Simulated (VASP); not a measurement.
OSZICAR of a VASP run on P (black):

### OSZICAR
```
       N       E                     dE             d eps       ncg     rms          rms(c)
DAV:   1     0.607016420393E+02    0.60702E+02   -0.90504E+03  4340   0.124E+03
DAV:   2    -0.163632710665E+02   -0.77065E+02   -0.74831E+02  5730   0.186E+02
DAV:   3    -0.196426229861E+02   -0.32794E+01   -0.31885E+01  5770   0.382E+01
DAV:   4    -0.196752849128E+02   -0.32662E-01   -0.32638E-01  5296   0.442E+00
DAV:   5    -0.196757529238E+02   -0.46801E-03   -0.46794E-03  5842   0.414E-01    0.127E+01
DAV:   6    -0.196153707312E+02    0.60382E-01   -0.72385E-02  5114   0.170E+00    0.756E+00
DAV:   7    -0.195943719919E+02    0.20999E-01   -0.47259E-02  5606   0.154E+00    0.378E-01
DAV:   8    -0.195941414948E+02    0.23050E-03   -0.46480E-03  5120   0.494E-01    0.193E-01
DAV:   9    -0.195941499426E+02   -0.84478E-05   -0.31533E-04  5846   0.129E-01    0.915E-02
DAV:  10    -0.195941596940E+02   -0.97514E-05   -0.32163E-05  5406   0.419E-02    0.274E-02
DAV:  11    -0.195941639743E+02   -0.42803E-05   -0.54913E-06  5282   0.196E-02    0.672E-03
DAV:  12    -0.195941641030E+02   -0.12867E-06   -0.47321E-07  3052   0.549E-03
   1 F= -.57517527E+01 E0= -.57517419E+01  d E =-.575175E+01
       N       E                     dE             d eps       ncg     rms          rms(c)
DAV:   1    -0.176296424166E+02    0.19645E+01   -0.22405E+01  5018   0.307E+01    0.763E+00
DAV:   2    -0.172837594429E+02    0.34588E+00   -0.64678E-01  5042   0.583E+00    0.423E+00
DAV:   3    -0.170928723891E+02    0.19089E+00   -0.25486E-01  4772   0.321E+00    0.103E+00
DAV:   4    -0.170923557505E+02    0.51664E-03   -0.34740E-03  5588   0.464E-01    0.727E-01
DAV:   5    -0.170908128958E+02    0.15429E-02   -0.15708E-03  4892   0.271E-01    0.118E-01
DAV:   6    -0.170907971306E+02    0.15765E-04   -0.30186E-05  5588   0.434E-02    0.212E-02
DAV:   7    -0.170907948450E+02    0.22856E-05   -0.19049E-06  3794   0.106E-02    0.840E-03
DAV:   8    -0.170907941708E+02    0.67425E-06   -0.45229E-07  2704   0.493E-03
   2 F= -.54321717E+01 E0= -.54322553E+01  d E =0.319581E+00
       N       E                     dE             d eps       ncg     rms          rms(c)
DAV:   1    -0.191330767679E+02   -0.20423E+01   -0.83383E+00  4970   0.174E+01    0.444E+00
DAV:   2    -0.189905348662E+02    0.14254E+00   -0.19522E-01  5006   0.331E+00    0.250E+00
DAV:   3    -0.189166752697E+02    0.73860E-01   -0.11544E-01  4934   0.207E+00    0.447E-01
DAV:   4    -0.189166564927E+02    0.18777E-04   -0.16560E-03  5534   0.310E-01    0.272E-01
DAV:   5    -0.189162908194E+02    0.36567E-03   -0.19718E-04  5156   0.989E-02    0.290E-02
DAV:   6    -0.189162862240E+02    0.45953E-05   -0.60002E-06  5620   0.190E-02    0.720E-03
DAV:   7    -0.189162868374E+02   -0.61336E-06   -0.42930E-07  3058   0.491E-03
   3 F= -.58999276E+01 E0= -.58997210E+01  d E =-.148175E+00
       N       E                     dE             d eps       ncg     rms          rms(c)
DAV:   1    -0.188941389247E+02    0.22147E-01   -0.21547E-03  5078   0.285E-01    0.695E-02
DAV:   2    -0.188941030761E+02    0.35849E-04   -0.52185E-05  4958   0.543E-02    0.387E-02
DAV:   3    -0.188940857845E+02    0.17292E-04   -0.28398E-05  4898   0.326E-02    0.770E-03
DAV:   4    -0.188940862577E+02   -0.47320E-06   -0.36438E-07  2692   0.479E-03
   4 F= -.59000652E+01 E0= -.58998554E+01  d E =-.148312E+00
       N       E                     dE             d eps       ncg     rms          rms(c)
DAV:   1    -0.188145501122E+02    0.79536E-01   -0.13379E+00  4460   0.727E+00    0.714E-01
DAV:   2    -0.188175146107E+02   -0.29645E-02   -0.63555E-02  5642   0.203E+00    0.196E-01
DAV:   3    -0.188166495452E+02    0.86507E-03   -0.20507E-03  5276   0.329E-01    0.104E-01
DAV:   4    -0.188165029294E+02    0.14662E-03   -0.40682E-04  5542   0.142E-01    0.757E-02
DAV:   5    -0.188164858492E+02    0.17080E-04   -0.39982E-05  5246   0.418E-02    0.350E-02
DAV:   6    -0.188164863693E+02   -0.52009E-06   -0.32717E-06  4808   0.134E-02
   5 F= -.59257857E+01 E0= -.59256425E+01  d E =-.257204E-01
       N       E                     dE             d eps       ncg     rms          rms(c)
DAV:   1    -0.187631317380E+02    0.53354E-01   -0.39052E-01  4466   0.396E+00    0.387E-01
DAV:   2    -0.187642023556E+02   -0.10706E-02   -0.18906E-02  5654   0.110E+00    0.107E-01
DAV:   3    -0.187639447784E+02    0.25758E-03   -0.51808E-04  5348   0.169E-01    0.527E-02
DAV:   4    -0.187638983229E+02    0.46456E-04   -0.12713E-04  5480   0.790E-02    0.379E-02
DAV:   5    -0.187638944197E+02    0.39032E-05   -0.10271E-05  5168   0.219E-02    0.182E-02
DAV:   6    -0.187638949449E+02   -0.52520E-06   -0.94859E-07  2884   0.743E-03
   6 F= -.59291592E+01 E0= -.59291696E+01  d E =-.290940E-01
       N       E                     dE             d eps       ncg     rms          rms(c)
DAV:   1    -0.187560716082E+02    0.78228E-02   -0.57910E-01  4940   0.514E+00    0.682E-01
DAV:   2    -0.187563784627E+02   -0.30685E-03   -0.31530E-02  5674   0.138E+00    0.207E-01
DAV:   3    -0.187550902447E+02    0.12882E-02   -0.12615E-03  5428   0.275E-01    0.853E-02
DAV:   4    -0.187549163987E+02    0.17385E-03   -0.67708E-04  5564   0.180E-01    0.243E-02
DAV:   5    -0.187549193573E+02   -0.29586E-05   -0.66129E-05  5246   0.613E-02    0.217E-02
DAV:   6    -0.187549193120E+02    0.45359E-07   -0.19112E-06  3714   0.119E-02
   7 F= -.59349571E+01 E0= -.59348910E+01  d E =-.579789E-02
       N       E                     dE             d eps       ncg     rms          rms(c)
DAV:   1    -0.187548258892E+02    0.93468E-04   -0.24833E-05  5126   0.342E-02    0.437E-03
DAV:   2    -0.187548258977E+02   -0.84692E-08   -0.12559E-06  3180   0.891E-03
   8 F= -.59349575E+01 E0= -.59348894E+01  d E =-.579829E-02
       N       E                     dE             d eps       ncg     rms          rms(c)
DAV:   1    -0.187620893175E+02   -0.72634E-02   -0.23347E-01  4862   0.318E+00    0.389E-01
DAV:   2    -0.187625664622E+02   -0.47714E-03   -0.13266E-02  5734   0.882E-01    0.117E-01
DAV:   3    -0.187621981933E+02    0.36827E-03   -0.39898E-04  5370   0.153E-01    0.498E-02
DAV:   4    -0.187621491243E+02    0.49069E-04   -0.18597E-04  5616   0.949E-02    0.160E-02
DAV:   5    -0.187621499716E+02   -0.84728E-06   -0.15182E-05  5126   0.290E-02    0.128E-02
DAV:   6    -0.187621500477E+02   -0.76152E-07   -0.38343E-07  2848   0.474E-03
   9 F= -.59391381E+01 E0= -.59392925E+01  d E =-.418060E-02
       N       E                     dE             d eps       ncg     rms          rms(c)
DAV:   1    -0.187640599196E+02   -0.19099E-02   -0.46226E-02  4898   0.142E+00    0.175E-01
DAV:   2    -0.187641487628E+02   -0.88843E-04   -0.26368E-03  5746   0.393E-01    0.530E-02
DAV:   3    -0.187640737483E+02    0.75015E-04   -0.82075E-05  5324   0.693E-02    0.222E-02
DAV:   4    -0.187640642556E+02    0.94927E-05   -0.37977E-05  5590   0.429E-02    0.741E-03
DAV:   5    -0.187640644737E+02   -0.21802E-06   -0.30098E-06  4232   0.130E-02
  10 F= -.59397271E+01 E0= -.59398717E+01  d E =-.476956E-02
       N       E                     dE             d eps       ncg     rms          rms(c)
DAV:   1    -0.187643487479E+02   -0.28449E-03   -0.19475E-03  4892   0.291E-01    0.384E-02
DAV:   2    -0.187643532934E+02   -0.45455E-05   -0.11262E-04  5740   0.811E-02    0.116E-02
DAV:   3    -0.187643504181E+02    0.28753E-05   -0.32820E-06  4530   0.141E-02    0.481E-03
DAV:   4    -0.187643501553E+02    0.26275E-06   -0.15986E-06  2800   0.920E-03
  11 F= -.59397457E+01 E0= -.59398808E+01  d E =-.478815E-02
       N       E                     dE             d eps       ncg     rms          rms(c)
DAV:   1    -0.188231541464E+02   -0.58804E-01   -0.37807E-02  5006   0.126E+00    0.215E-01
DAV:   2    -0.188230360395E+02    0.11811E-03   -0.17160E-03  5376   0.325E-01    0.125E-01
DAV:   3    -0.188229058206E+02    0.13022E-03   -0.99130E-05  5290   0.664E-02    0.452E-02
DAV:   4    -0.188228778619E+02    0.27959E-04   -0.40670E-05  5282   0.406E-02    0.145E-02
DAV:   5    -0.188228757007E+02    0.21612E-05   -0.14549E-06  3208   0.988E-03    0.313E-03
DAV:   6    -0.188228750961E+02    0.60460E-06   -0.34913E-07  2494   0.468E-03
  12 F= -.59396461E+01 E0= -.59397770E+01  d E =0.996037E-04
       N       E                     dE             d eps       ncg     rms          rms(c)
DAV:   1    -0.187907946518E+02    0.32081E-01   -0.11588E-02  4988   0.700E-01    0.120E-01
DAV:   2    -0.187907604979E+02    0.34154E-04   -0.52969E-04  5358   0.181E-01    0.697E-02
DAV:   3    -0.187907225687E+02    0.37929E-04   -0.30864E-05  5266   0.371E-02    0.249E-02
DAV:   4    -0.187907166299E+02    0.59388E-05   -0.12297E-05  5294   0.224E-02    0.807E-03
DAV:   5    -0.187907174725E+02   -0.84256E-06   -0.42972E-07  2536   0.542E-03
  13 F= -.59399432E+01 E0= -.59400756E+01  d E =-.197544E-03
       N       E                     dE             d eps       ncg     rms          rms(c)
DAV:   1    -0.187848173538E+02    0.58993E-02   -0.84143E-03  5144   0.592E-01    0.716E-02
DAV:   2    -0.187848385656E+02   -0.21212E-04   -0.40488E-04  5418   0.156E-01    0.227E-02
DAV:   3    -0.187848299918E+02    0.85738E-05   -0.98266E-06  5544   0.243E-02    0.107E-02
DAV:   4    -0.187848287289E+02    0.12630E-05   -0.56577E-06  5162   0.166E-02    0.367E-03
DAV:   5    -0.187848288725E+02   -0.14360E-06   -0.49657E-07  2572   0.549E-03
  14 F= -.59400966E+01 E0= -.59402461E+01  d E =-.153407E-03
```

Problem. Which electronic solver shows in the log?

Solution. It is blocked Davidson (ALGO = Normal, or the opening steps of other solvers). The INCAR had ALGO = Normal.

Problem. Can the final energy be trusted as converged?

Solution. Self-consistency was reached. It stopped with EDIFF = 1E-6, NELM = 100, NSW = 40 and EDIFFG = -0.02 after 14 ionic steps (PBE GGA, plane waves, VASP's PBE PAW potentials (set 64)). Energy and stress use the plane-wave basis of the starting cell. No dispersion term was used, but no weakly bound layers are left at this pressure: they have merged into a nearly simple cubic, metallic network.

The crystal is phosphorus, set up in the orthorhombic cell of the black structure. This run relaxes it under an external pressure of 45 GPa, where it ends close to simple cubic. Symmetry was kept, so distortions that lower it aren't found.
